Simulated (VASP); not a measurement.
Output of a VASP run:

**OSZICAR**
```
       N       E                     dE             d eps       ncg     rms          rms(c)
DAV:   1     0.611278094475E+02    0.61128E+02   -0.65907E+03 10979   0.110E+03
DAV:   2    -0.135744883999E+02   -0.74702E+02   -0.65154E+02 10655   0.231E+02
DAV:   3    -0.174263846375E+02   -0.38519E+01   -0.37515E+01 11645   0.602E+01
DAV:   4    -0.174595608537E+02   -0.33176E-01   -0.33162E-01 11145   0.552E+00
DAV:   5    -0.174598733479E+02   -0.31249E-03   -0.31249E-03 11505   0.561E-01    0.175E+01
DAV:   6    -0.153442042907E+02    0.21157E+01   -0.18050E+01 12661   0.731E+01    0.183E+01
DAV:   7    -0.148837916995E+02    0.46041E+00   -0.27631E+00 12656   0.405E+01    0.993E+00
DAV:   8    -0.148850449502E+02   -0.12533E-02   -0.15148E-01 11803   0.523E+00    0.604E+00
DAV:   9    -0.148582206607E+02    0.26824E-01   -0.72824E-02 15650   0.534E+00    0.150E+00
DAV:  10    -0.148669369070E+02   -0.87162E-02   -0.10484E-02 13013   0.231E+00    0.519E-01
DAV:  11    -0.148661259176E+02    0.81099E-03   -0.82476E-03 14873   0.179E+00    0.129E-01
DAV:  12    -0.148661885687E+02   -0.62651E-04   -0.62194E-04 12297   0.321E-01    0.467E-02
DAV:  13    -0.148661955637E+02   -0.69950E-05   -0.56903E-05 12993   0.812E-02    0.307E-02
DAV:  14    -0.148661996294E+02   -0.40656E-05   -0.21445E-05 15130   0.714E-02    0.172E-02
DAV:  15    -0.148661969966E+02    0.26327E-05   -0.43060E-06  8624   0.329E-02    0.585E-03
DAV:  16    -0.148661970395E+02   -0.42869E-07   -0.95211E-07  5852   0.134E-02
   1 F= -.14866197E+02 E0= -.14842028E+02  d E =-.483391E-01  mag=     3.9424
```

OUTCAR:
```
------------------------ aborting loop because EDIFF is reached ----------------------------------------
  FORCE on cell =-STRESS in cart. coord.  units (eV):
  Direction    XX          YY          ZZ          XY          YZ          ZX
  --------------------------------------------------------------------------------------
  Total        1.6220020      1.6220020      1.6220020      0.0000000      0.0000000     -0.0000000
  in kB      142.1050278    142.1050278    142.1050278      0.0000000      0.0000000     -0.0000000
  external PRESSURE =     142.1050278 kB  Pullay stress =       0.0000000 kB
  volume of cell :       18.29
      direct lattice vectors                 reciprocal lattice vectors
     0.000000000  2.091097000  2.091097000    -0.239108946  0.239108946  0.239108946
     2.091097000  0.000000000  2.091097000     0.239108946 -0.239108946  0.239108946
     2.091097000  2.091097000  0.000000000     0.239108946  0.239108946 -0.239108946
 POSITION                                       TOTAL-FORCE (eV/Angst)
 -----------------------------------------------------------------------------------
      0.00000      0.00000      0.00000        -0.000000     -0.000000     -0.000000
      2.09110      2.09110      2.09110         0.000000      0.000000      0.000000
 -----------------------------------------------------------------------------------
    total drift:                                0.000000      0.000000      0.000000
  FREE ENERGIE OF THE ION-ELECTRON SYSTEM (eV)
  ---------------------------------------------------
  free  energy   TOTEN  =       -14.8661970395 eV

  energy  without entropy=      -14.8178579616  energy(sigma->0) =      -14.84202750

 total charge

# of ion       s       p       d       tot
------------------------------------------
    1        0.314   0.424   6.161   6.900
    2        1.583   3.499   0.000   5.082
--------------------------------------------------
tot          1.898   3.924   6.161  11.983

 magnetization (x)

# of ion       s       p       d       tot
------------------------------------------
    1        0.027   0.023   3.512   3.563
    2        0.034   0.273   0.000   0.307
--------------------------------------------------
tot          0.061   0.296   3.512   3.870
```
(Selected blocks of OUTCAR.)

File POSCAR:
```
FeO
1
    0.0000000000     2.0910970000     2.0910970000
    2.0910970000     0.0000000000     2.0910970000
    2.0910970000     2.0910970000     0.0000000000
Fe O
1 1
Direct
  0.0000000000   0.0000000000   0.0000000000
  0.5000000000   0.5000000000   0.5000000000
```

Task: Reconstruct the remaining input files.

Result: This is not unique; one that fits is the input of the run itself, PBE GGA, plane waves, VASP's PBE PAW potentials (set 64).

File KPOINTS:
```
Automatic mesh
0
gamma
  18 18 18
```

INCAR:
```
SYSTEM = FeO
PREC = Accurate
ENCUT = 400
EDIFF = 1E-6
NELM = 100
ALGO = Normal
LREAL = .FALSE.
LASPH = .TRUE.
ISMEAR = -1
SIGMA = 0.1
GGA = PE
LMAXMIX = 4
LWAVE = .FALSE.
LCHARG = .FALSE.
ISIF = 2
ISPIN = 2
LORBIT = 11
```

POTCAR, in this order: Fe O (PBE.64 set). Program: vasp_std. The INCAR's line for the spin-polarised start is left out here.

At this cut-off the stress carries a Pulay error, which pulls relaxed volumes low. The run has a spin-polarised start. With one Fe atom in the cell the order is ferromagnetic, whereas real FeO orders antiferromagnetically. Other spin orders were not tried in this run.

The structure comes from a computed database's FeO entry; how it stands against other phases isn't given here. The cell was not relaxed at this level, and its volume differs by -5.9 % from the start's.
